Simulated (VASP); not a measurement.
Calculation: PBE GGA, VASP's PBE PAW potentials (set 64) (plane waves; VASP).

Input for VASP

INCAR:
```
SYSTEM = Mo
PREC = Normal
ENCUT = 300
EDIFF = 1E-5
NELM = 100
ALGO = Fast
LREAL = Auto
ISMEAR = -1
SIGMA = 0.0431
GGA = PE
LWAVE = .FALSE.
LCHARG = .FALSE.
IBRION = 0
NSW = 50
POTIM = 1
ISYM = 0
TEBEG = 500
TEEND = 500
MDALGO = 2
SMASS = 0
ISIF = 2
NELMIN = 4
RANDOM_SEED = 780136 0 0
```

File POSCAR:
```
Mo
1
   -4.7250000000     4.7250000000     4.7250000000
    4.7250000000    -4.7250000000     4.7250000000
    4.7250000000     4.7250000000    -4.7250000000
Mo
27
Direct
  0.0000000000   0.0000000000   0.0000000000
  0.0000000000   0.0000000000   0.3333330000
  0.0000000000   0.0000000000   0.6666670000
  0.0000000000   0.3333330000   0.0000000000
  0.0000000000   0.3333330000   0.3333330000
  0.0000000000   0.3333330000   0.6666670000
  0.0000000000   0.6666670000   0.0000000000
  0.0000000000   0.6666670000   0.3333330000
  0.0000000000   0.6666670000   0.6666670000
  0.3333330000   0.0000000000   0.0000000000
  0.3333330000   0.0000000000   0.3333330000
  0.3333330000   0.0000000000   0.6666670000
  0.3333330000   0.3333330000   0.0000000000
  0.3333330000   0.3333330000   0.3333330000
  0.3333330000   0.3333330000   0.6666670000
  0.3333330000   0.6666670000   0.0000000000
  0.3333330000   0.6666670000   0.3333330000
  0.3333330000   0.6666670000   0.6666670000
  0.6666670000   0.0000000000   0.0000000000
  0.6666670000   0.0000000000   0.3333330000
  0.6666670000   0.0000000000   0.6666670000
  0.6666670000   0.3333330000   0.0000000000
  0.6666670000   0.3333330000   0.3333330000
  0.6666670000   0.3333330000   0.6666670000
  0.6666670000   0.6666670000   0.0000000000
  0.6666670000   0.6666670000   0.3333330000
  0.6666670000   0.6666670000   0.6666670000
```

### KPOINTS
```
Automatic mesh
0
Gamma
1 1 1
0 0 0
```

POTCAR, in this order: Mo_sv (PBE.64 set). Program: vasp_gam.

What VASP printed:

OUTCAR:
```
 ion  position               nearest neighbor table
   1  0.000  0.000  0.000-   2 2.73   3 2.73   4 2.73   7 2.73  10 2.73  14 2.73  19 2.73  27 2.73
                            13 3.15   9 3.15   5 3.15  21 3.15  25 3.15  11 3.15
   2  0.000  0.000  0.333-   1 2.73   5 2.73   8 2.73  11 2.73  20 2.73  25 2.73  15 2.73   3 2.73
                            19 3.15  14 3.15   7 3.15  26 3.15   6 3.15  12 3.15
   3  0.000  0.000  0.667-   1 2.73   6 2.73   9 2.73  12 2.73  13 2.73  21 2.73  26 2.73   2 2.73
                            15 3.15   4 3.15  10 3.15  27 3.15  20 3.15   8 3.15
   4  0.000  0.333  0.000-   1 2.73   5 2.73   6 2.73  13 2.73  21 2.73  22 2.73  17 2.73   7 2.73
                            19 3.15  14 3.15   3 3.15  24 3.15  16 3.15   8 3.15
   5  0.000  0.333  0.333-   2 2.73   4 2.73  14 2.73  19 2.73  23 2.73  18 2.73   6 2.73   8 2.73
                            20 3.15  22 3.15   1 3.15  17 3.15  15 3.15   9 3.15
   6  0.000  0.333  0.667-   3 2.73   4 2.73  15 2.73  24 2.73  20 2.73  16 2.73   5 2.73   9 2.73
                            21 3.15  13 3.15   2 3.15   7 3.15  23 3.15  18 3.15
   7  0.000  0.667  0.000-   1 2.73   8 2.73   9 2.73  11 2.73  16 2.73  25 2.73  24 2.73   4 2.73
                            17 3.15   2 3.15  10 3.15  27 3.15  22 3.15   6 3.15
   8  0.000  0.667  0.333-   2 2.73   7 2.73  17 2.73  26 2.73  22 2.73  12 2.73   5 2.73   9 2.73
                            25 3.15  11 3.15   3 3.15  23 3.15   4 3.15  18 3.15
   9  0.000  0.667  0.667-   3 2.73   7 2.73  10 2.73  18 2.73  27 2.73  23 2.73   6 2.73   8 2.73
                             1 3.15  12 3.15  16 3.15  26 3.15  24 3.15   5 3.15
  10  0.333  0.000  0.000-   1 2.73   9 2.73  11 2.73  12 2.73  13 2.73  16 2.73  23 2.73  19 2.73
                             3 3.15  18 3.15   7 3.15  14 3.15  22 3.15  20 3.15
  11  0.333  0.000  0.333-   2 2.73   7 2.73  10 2.73  14 2.73  17 2.73  24 2.73  20 2.73  12 2.73
                             8 3.15   1 3.15  16 3.15  23 3.15  15 3.15  21 3.15
  12  0.333  0.000  0.667-   3 2.73  10 2.73  15 2.73  18 2.73   8 2.73  22 2.73  21 2.73  11 2.73
                             9 3.15  13 3.15  19 3.15  17 3.15   2 3.15  24 3.15
  13  0.333  0.333  0.000-   3 2.73   4 2.73  10 2.73  14 2.73  15 2.73  26 2.73  22 2.73  16 2.73
                            12 3.15   6 3.15   1 3.15  23 3.15  17 3.15  25 3.15
  14  0.333  0.333  0.333-   1 2.73   5 2.73  11 2.73  13 2.73  15 2.73  17 2.73  23 2.73  27 2.73
                             4 3.15   2 3.15  10 3.15  24 3.15  26 3.15  18 3.15
  15  0.333  0.333  0.667-   6 2.73  12 2.73  13 2.73   2 2.73  25 2.73  18 2.73  24 2.73  14 2.73
                             3 3.15  11 3.15  22 3.15   5 3.15  16 3.15  27 3.15
  16  0.333  0.667  0.000-   7 2.73  10 2.73  17 2.73  18 2.73   6 2.73  20 2.73  13 2.73  25 2.73
                            11 3.15   9 3.15  19 3.15   4 3.15  15 3.15  26 3.15
  17  0.333  0.667  0.333-   8 2.73  11 2.73  16 2.73   4 2.73  21 2.73  18 2.73  14 2.73  26 2.73
                             7 3.15  13 3.15  20 3.15   5 3.15  12 3.15  27 3.15
  18  0.333  0.667  0.667-   9 2.73  12 2.73  16 2.73  19 2.73   5 2.73  17 2.73  15 2.73  27 2.73
                            10 3.15   6 3.15  21 3.15  25 3.15   8 3.15  14 3.15
  19  0.667  0.000  0.000-   1 2.73   5 2.73  20 2.73  21 2.73  22 2.73  25 2.73  18 2.73  10 2.73
                             4 3.15  23 3.15   2 3.15  27 3.15  16 3.15  12 3.15
  20  0.667  0.000  0.333-   2 2.73  19 2.73  23 2.73  26 2.73  16 2.73   6 2.73  11 2.73  21 2.73
                            25 3.15   5 3.15  17 3.15  24 3.15   3 3.15  10 3.15
  21  0.667  0.000  0.667-   3 2.73   4 2.73  19 2.73  24 2.73  27 2.73  17 2.73  12 2.73  20 2.73
                            22 3.15   1 3.15   6 3.15  26 3.15  18 3.15  11 3.15
  22  0.667  0.333  0.000-   4 2.73  19 2.73  23 2.73  24 2.73  12 2.73   8 2.73  13 2.73  25 2.73
                            21 3.15   5 3.15  15 3.15   7 3.15  10 3.15  26 3.15
  23  0.667  0.333  0.333-   5 2.73  20 2.73  22 2.73  10 2.73   9 2.73  14 2.73  24 2.73  26 2.73
                            19 3.15  11 3.15  13 3.15   6 3.15   8 3.15  27 3.15
  24  0.667  0.333  0.667-   6 2.73  21 2.73  22 2.73   7 2.73  11 2.73  15 2.73  23 2.73  27 2.73
                             4 3.15   9 3.15  20 3.15  25 3.15  12 3.15  14 3.15
  25  0.667  0.667  0.000-   2 2.73   7 2.73  19 2.73  26 2.73  27 2.73  15 2.73  16 2.73  22 2.73
                             8 3.15   1 3.15  20 3.15  18 3.15  24 3.15  13 3.15
  26  0.667  0.667  0.333-   8 2.73  20 2.73  25 2.73   3 2.73  13 2.73  23 2.73  17 2.73  27 2.73
                             2 3.15  22 3.15   9 3.15  16 3.15  21 3.15  14 3.15
  27  0.667  0.667  0.667-   1 2.73   9 2.73  21 2.73  25 2.73  14 2.73  24 2.73  18 2.73  26 2.73
                             3 3.15  19 3.15   7 3.15  17 3.15  15 3.15  23 3.15
 Subroutine IBZKPT returns following result:
 Found      1 irreducible k-points:

 Following reciprocal coordinates:
            Coordinates               Weight
  0.000000  0.000000  0.000000      1.000000
   k-points           NKPTS =      1   k-points in BZ     NKDIM =      1   number of bands    NBANDS=    226
   number of dos      NEDOS =    301   number of ions     NIONS =     27
   total plane-waves  NPLWV =  46656
   dimension x,y,z NGX =    36 NGY =   36 NGZ =   36
   dimension x,y,z NGXF=    72 NGYF=   72 NGZF=   72
   ions per type =              27
   PREC   = normal    normal or accurate (medium, high low for compatibility)
   ISTART =      0    job   : 0-new  1-cont  2-samecut
   ICHARG =      2    charge: 1-file 2-atom 10-const
   ISPIN  =      1    spin polarized calculation?
   LNONCOLLINEAR =      F non collinear calculations
   LSORBIT =      F    spin-orbit coupling
   INIWAV =      1    electr: 0-lowe 1-rand  2-diag
   ENCUT  =  300.0 eV  22.05 Ry    4.70 a.u.  11.56 11.56 11.56*2*pi/ulx,y,z
...
```

File OSZICAR:
```
...
       N       E                     dE             d eps       ncg     rms          rms(c)
DAV:   1    -0.279016896500E+03    0.57681E-01   -0.71069E-02   692   0.261E+00    0.273E-02
RMM:   2    -0.279017954318E+03   -0.10578E-02   -0.10755E-02   562   0.216E-01    0.290E-02
RMM:   3    -0.279017982051E+03   -0.27733E-04   -0.53576E-04   545   0.507E-02    0.187E-02
RMM:   4    -0.279017989484E+03   -0.74331E-05   -0.99580E-05   410   0.177E-02
     37 T=   506. E= -.27846600E+03 F= -.27901799E+03 E0= -.27887093E+03  EK= 0.16992E+01 SP= -.12E+01 SK= 0.73E-01
       N       E                     dE             d eps       ncg     rms          rms(c)
DAV:   1    -0.278959628953E+03    0.58353E-01   -0.77414E-02   704   0.264E+00    0.284E-02
RMM:   2    -0.278961099973E+03   -0.14710E-02   -0.14921E-02   587   0.240E-01    0.378E-02
RMM:   3    -0.278961122055E+03   -0.22082E-04   -0.58471E-04   533   0.535E-02    0.216E-02
RMM:   4    -0.278961132495E+03   -0.10440E-04   -0.13065E-04   459   0.193E-02    0.194E-02
RMM:   5    -0.278961135148E+03   -0.26537E-05   -0.34204E-05   302   0.772E-03
     38 T=   512. E= -.27846612E+03 F= -.27896114E+03 E0= -.27881896E+03  EK= 0.17208E+01 SP= -.13E+01 SK= 0.71E-01
       N       E                     dE             d eps       ncg     rms          rms(c)
DAV:   1    -0.278903184862E+03    0.57948E-01   -0.74591E-02   680   0.265E+00    0.450E-02
RMM:   2    -0.278904204023E+03   -0.10192E-02   -0.10367E-02   560   0.217E-01    0.423E-02
RMM:   3    -0.278904212806E+03   -0.87827E-05   -0.58392E-04   531   0.545E-02    0.186E-02
RMM:   4    -0.278904218810E+03   -0.60040E-05   -0.12203E-04   468   0.202E-02    0.104E-02
RMM:   5    -0.278904221647E+03   -0.28371E-05   -0.36901E-05   308   0.827E-03
     39 T=   518. E= -.27846619E+03 F= -.27890422E+03 E0= -.27876682E+03  EK= 0.17423E+01 SP= -.14E+01 SK= 0.69E-01
       N       E                     dE             d eps       ncg     rms          rms(c)
DAV:   1    -0.278846591235E+03    0.57628E-01   -0.54620E-02   692   0.264E+00    0.399E-02
RMM:   2    -0.278847459339E+03   -0.86810E-03   -0.87517E-03   568   0.201E-01    0.443E-02
RMM:   3    -0.278847452883E+03    0.64566E-05   -0.47600E-04   522   0.503E-02    0.178E-02
RMM:   4    -0.278847457352E+03   -0.44691E-05   -0.93741E-05   428   0.182E-02
     40 T=   525. E= -.27846626E+03 F= -.27884746E+03 E0= -.27871472E+03  EK= 0.17633E+01 SP= -.14E+01 SK= 0.66E-01
       N       E                     dE             d eps       ncg     rms          rms(c)
DAV:   1    -0.278790277752E+03    0.57175E-01   -0.55873E-02   708   0.266E+00    0.233E-02
RMM:   2    -0.278791055689E+03   -0.77794E-03   -0.79344E-03   541   0.194E-01    0.299E-02
RMM:   3    -0.278791078347E+03   -0.22658E-04   -0.46069E-04   543   0.473E-02    0.199E-02
RMM:   4    -0.278791083277E+03   -0.49295E-05   -0.76581E-05   390   0.165E-02
     41 T=   531. E= -.27846639E+03 F= -.27879108E+03 E0= -.27866294E+03  EK= 0.17834E+01 SP= -.15E+01 SK= 0.62E-01
       N       E                     dE             d eps       ncg     rms          rms(c)
DAV:   1    -0.278733677794E+03    0.57401E-01   -0.53717E-02   704   0.268E+00    0.273E-02
RMM:   2    -0.278735277686E+03   -0.15999E-02   -0.16211E-02   600   0.241E-01    0.383E-02
RMM:   3    -0.278735309616E+03   -0.31929E-04   -0.61019E-04   542   0.511E-02    0.247E-02
RMM:   4    -0.278735320622E+03   -0.11006E-04   -0.13061E-04   442   0.187E-02    0.221E-02
RMM:   5    -0.278735324477E+03   -0.38556E-05   -0.47142E-05   313   0.767E-03
     42 T=   536. E= -.27846652E+03 F= -.27873532E+03 E0= -.27861164E+03  EK= 0.18023E+01 SP= -.16E+01 SK= 0.57E-01
       N       E                     dE             d eps       ncg     rms          rms(c)
DAV:   1    -0.278679271950E+03    0.56049E-01   -0.63436E-02   662   0.270E+00    0.562E-02
RMM:   2    -0.278680372530E+03   -0.11006E-02   -0.11246E-02   571   0.222E-01    0.405E-02
RMM:   3    -0.278680383933E+03   -0.11403E-04   -0.59517E-04   526   0.550E-02    0.166E-02
RMM:   4    -0.278680390990E+03   -0.70567E-05   -0.13553E-04   491   0.208E-02    0.927E-03
RMM:   5    -0.278680393030E+03   -0.20405E-05   -0.39547E-05   311   0.869E-03
     43 T=   541. E= -.27846661E+03 F= -.27868039E+03 E0= -.27856104E+03  EK= 0.18195E+01 SP= -.17E+01 SK= 0.52E-01
       N       E                     dE             d eps       ncg     rms          rms(c)
DAV:   1    -0.278625560280E+03    0.54831E-01   -0.54617E-02   700   0.269E+00    0.391E-02
RMM:   2    -0.278626527890E+03   -0.96761E-03   -0.97694E-03   572   0.208E-01    0.407E-02
RMM:   3    -0.278626522664E+03    0.52253E-05   -0.46986E-04   524   0.503E-02    0.158E-02
RMM:   4    -0.278626528276E+03   -0.56120E-05   -0.93264E-05   436   0.182E-02
     44 T=   546. E= -.27846670E+03 F= -.27862653E+03 E0= -.27851140E+03  EK= 0.18347E+01 SP= -.17E+01 SK= 0.46E-01
       N       E                     dE             d eps       ncg     rms          rms(c)
DAV:   1    -0.278572759220E+03    0.53763E-01   -0.47028E-02   696   0.270E+00    0.199E-02
RMM:   2    -0.278573904866E+03   -0.11456E-02   -0.11613E-02   572   0.214E-01    0.276E-02
RMM:   3    -0.278573935935E+03   -0.31070E-04   -0.50845E-04   543   0.471E-02    0.205E-02
RMM:   4    -0.278573943340E+03   -0.74044E-05   -0.92334E-05   385   0.166E-02
     45 T=   550. E= -.27846684E+03 F= -.27857394E+03 E0= -.27846294E+03  EK= 0.18475E+01 SP= -.18E+01 SK= 0.40E-01
       N       E                     dE             d eps       ncg     rms          rms(c)
DAV:   1    -0.278521759996E+03    0.52176E-01   -0.56567E-02   728   0.271E+00    0.252E-02
RMM:   2    -0.278522837784E+03   -0.10778E-02   -0.10939E-02   573   0.211E-01    0.341E-02
RMM:   3    -0.278522861049E+03   -0.23264E-04   -0.48330E-04   551   0.475E-02    0.229E-02
RMM:   4    -0.278522868320E+03   -0.72715E-05   -0.93566E-05   401   0.169E-02
     46 T=   553. E= -.27846703E+03 F= -.27852287E+03 E0= -.27841581E+03  EK= 0.18575E+01 SP= -.18E+01 SK= 0.34E-01
       N       E                     dE             d eps       ncg     rms          rms(c)
DAV:   1    -0.278472475641E+03    0.50385E-01   -0.69851E-02   700   0.273E+00    0.349E-02
RMM:   2    -0.278473451497E+03   -0.97586E-03   -0.10004E-02   565   0.216E-01    0.367E-02
RMM:   3    -0.278473465669E+03   -0.14172E-04   -0.54254E-04   534   0.529E-02    0.177E-02
RMM:   4    -0.278473474164E+03   -0.84946E-05   -0.10731E-04   448   0.188E-02    0.152E-02
RMM:   5    -0.278473476381E+03   -0.22169E-05   -0.27568E-05   300   0.765E-03
     47 T=   555. E= -.27846718E+03 F= -.27847348E+03 E0= -.27837021E+03  EK= 0.18647E+01 SP= -.19E+01 SK= 0.29E-01
       N       E                     dE             d eps       ncg     rms          rms(c)
DAV:   1    -0.278424690332E+03    0.48784E-01   -0.46083E-02   704   0.273E+00    0.547E-02
RMM:   2    -0.278425900412E+03   -0.12101E-02   -0.12318E-02   585   0.222E-01    0.356E-02
RMM:   3    -0.278425915179E+03   -0.14767E-04   -0.55498E-04   522   0.521E-02    0.137E-02
RMM:   4    -0.278425924666E+03   -0.94873E-05   -0.13010E-04   464   0.197E-02    0.108E-02
RMM:   5    -0.278425925732E+03   -0.10655E-05   -0.34765E-05   308   0.824E-03
     48 T=   556. E= -.27846724E+03 F= -.27842593E+03 E0= -.27832631E+03  EK= 0.18690E+01 SP= -.19E+01 SK= 0.24E-01
       N       E                     dE             d eps       ncg     rms          rms(c)
DAV:   1    -0.278379528837E+03    0.46396E-01   -0.52197E-02   700   0.272E+00    0.292E-02
RMM:   2    -0.278380343093E+03   -0.81426E-03   -0.83146E-03   556   0.195E-01    0.217E-02
RMM:   3    -0.278380368482E+03   -0.25389E-04   -0.42857E-04   546   0.455E-02    0.145E-02
RMM:   4    -0.278380373536E+03   -0.50537E-05   -0.74753E-05   374   0.161E-02
     49 T=   556. E= -.27846731E+03 F= -.27838037E+03 E0= -.27828420E+03  EK= 0.18701E+01 SP= -.20E+01 SK= 0.19E-01
       N       E                     dE             d eps       ncg     rms          rms(c)
DAV:   1    -0.278336236988E+03    0.44131E-01   -0.49665E-02   664   0.272E+00    0.174E-02
RMM:   2    -0.278336913947E+03   -0.67696E-03   -0.69187E-03   546   0.184E-01    0.285E-02
RMM:   3    -0.278336938684E+03   -0.24738E-04   -0.40304E-04   541   0.457E-02    0.236E-02
RMM:   4    -0.278336943809E+03   -0.51242E-05   -0.62671E-05   362   0.154E-02
     50 T=   556. E= -.27846745E+03 F= -.27833694E+03 E0= -.27824402E+03  EK= 0.18680E+01 SP= -.20E+01 SK= 0.15E-01
```

OUTCAR:
```
------------------------ aborting loop because EDIFF is reached ----------------------------------------
  FORCE on cell =-STRESS in cart. coord.  units (eV):
  Direction    XX          YY          ZZ          XY          YZ          ZX
  --------------------------------------------------------------------------------------
  Total       45.4016607     55.2557949     49.7456258     -2.2654256     -1.4337432      1.5398580
  in kB      172.3919139    209.8084539    188.8861226     -8.6019112     -5.4439802      5.8469020
  external PRESSURE =     190.3621635 kB  Pullay stress =       0.0000000 kB
  kinetic pressure (ideal gas correction) =      4.73 kB
  total pressure  =    195.10 kB
  Total+kin.   174.904     218.201     192.186      -7.557      -3.242       5.330
  volume of cell :      421.95
      direct lattice vectors                 reciprocal lattice vectors
    -4.725000000  4.725000000  4.725000000     0.000000000  0.105820106  0.105820106
     4.725000000 -4.725000000  4.725000000     0.105820106  0.000000000  0.105820106
     4.725000000  4.725000000 -4.725000000     0.105820106  0.105820106  0.000000000
 POSITION                                       TOTAL-FORCE (eV/Angst)
 -----------------------------------------------------------------------------------
      4.62692      4.64438      4.67370         0.371750      0.988307      0.180559
     -3.17258      6.18470      3.19775        -0.244031      1.438336     -0.234176
     -1.58159      7.70416      1.59664         0.044984      0.635745     -0.443195
     -3.07258      3.07663      6.36862        -0.853353      1.565926     -1.401507
     -1.55964      4.69894      4.60890         0.154841      0.047424      1.587710
      0.09219      6.21043      2.92701        -1.396780      0.560419      1.672239
      3.06195     -2.79533      3.22538         1.929524     -1.568144      0.394493
      0.11965      3.09181      6.27868        -1.003565      1.031496      0.196898
      6.30914      0.10907     -0.00166        -0.145823     -0.167878     -0.120042
      3.13249      6.19263     -3.04968         0.010111      0.212007     -0.731950
      0.03835      3.34693      0.21794        -0.499602     -1.357129     -1.227894
      6.27643     -0.10546      3.06261         0.993251      0.012528      0.176419
      4.77375      4.61637     -1.68867        -0.780607      0.507608      0.111006
      1.58513      1.55429      1.59132        -0.085363     -0.481964     -0.418548
      3.11153      3.12173      0.02826         0.253250     -0.608336     -0.698972
      1.57197     -1.43221      4.71154        -0.691390     -1.808233      1.048079
      3.28742      0.12524      3.21907        -0.515043      0.477993     -1.324166
      4.70623      1.61922      1.68071         0.128884     -0.462900     -1.304556
      6.15479      3.20579      3.15812         1.152074     -1.239675     -0.046187
      3.12994     -0.05418      6.30024         0.121320      0.416307      0.469940
      4.79886      1.63641      4.62033         0.070210     -0.249590      0.565113
     -1.47706      1.51695      4.78162        -1.088982      0.556315     -0.684870
      0.03981      3.07013      3.20301        -0.336464      0.417792     -0.156909
      1.62112      4.79417      1.56376         0.314734     -1.130372     -0.167206
      4.60749      4.79444      1.57970         0.712388     -0.975435      0.558874
      1.46620      1.41109      4.68990         1.125579      1.641872      0.345513
      3.05210      3.26167      3.05520         0.265631     -0.458020      1.657163
 -----------------------------------------------------------------------------------
    total drift:                                0.007527      0.002401      0.003828
  FREE ENERGIE OF THE ION-ELECTRON SYSTEM (eV)
  ---------------------------------------------------
  free  energy   TOTEN  =      -278.3369438086 eV

  energy  without entropy=     -278.1510920802  energy(sigma->0) =     -278.24401794
  ENERGY OF THE ELECTRON-ION-THERMOSTAT SYSTEM (eV)
  ---------------------------------------------------
% ion-electron   TOTEN  =      -278.336944  see above
  kinetic energy EKIN   =         1.868024
  kin. lattice  EKIN_LAT=         0.000000  (temperature  555.83 K)
  nose potential ES     =        -2.013246
  nose kinetic   EPS    =         0.014717
  ---------------------------------------------------
  total energy   ETOTAL =      -278.467449 eV
```
(Selected blocks of OUTCAR.)

**CONTCAR**
```
Mo
   1.00000000000000
    -4.7249999999999996    4.7249999999999996    4.7249999999999996
     4.7249999999999996   -4.7249999999999996    4.7249999999999996
     4.7249999999999996    4.7249999999999996   -4.7249999999999996
  Mo
    27
Direct
    -0.0139594806562231   -0.0158070414048479   -0.0189091236937702
    -0.0071487063461038    0.0026632906528889    0.3187431157779880
    -0.0157882439960600    0.0015930265235191    0.6478914934985254
    -0.0005031852327358    0.3487875761179040    0.0004284336543539
    -0.0150428696075089    0.3226731289808922    0.3322008527445847
    -0.0330746887869441    0.3194923390905894    0.6669435918226462
     0.0455080154907162    0.6653254877188162    0.0282135049049436
    -0.0084130026252227    0.6770722364515402    0.3398373504751260
     0.0113666002361941    0.6674584837485736    0.6791756931964846
     0.3325876269162796    0.0087631652213913   -0.0132141897773908
     0.3772342555858160    0.0271202063816820    0.3582300231650108
     0.3129255430732207   -0.0117417056815450    0.6530124103084159
     0.3098092053160921    0.3264635352288945   -0.0063363164665243
     0.3328688906198250    0.3361319039325473    0.3322137784985661
     0.3333327196830999    0.3322527891627815    0.6596038243538742
     0.3470188113758834    0.6649213152627583    0.0147889865351586
     0.3538955653673712    0.6885176614656127    0.3611275268483772
     0.3491989869914621    0.6758660672836272    0.6693597008836467
     0.6734298270618729   -0.0145070230853520   -0.0094617777290652
     0.6609580412620948   -0.0020975893697012    0.3254768061002885
     0.6620892127544481   -0.0032595526269985    0.6809811732435845
     0.6665152054579803    0.3496887429675650    0.0042202240589215
     0.6638243969419213    0.3431556846479322    0.3290947520696552
     0.6727962978698458    0.3370243576705944    0.6788663450742787
     0.6745123012883101    0.6547284244630025   -0.0050867501157209
     0.6456076314084727    0.6514388674038051    0.3044753992222081
     0.6684510425498916    0.6462746217915285    0.6681231713458325
```

The Γ point alone is far too coarse a sampling for a metal in a 27-atom cell: the energies, the forces and above all the large pressure are not converged in k and are not those of bulk Mo. At this cut-off the stress also carries a Pulay error, which pulls relaxed volumes low.

The cell is a supercell, built from Mo (bcc). Its lattice is the typed one, not relaxed at this level.
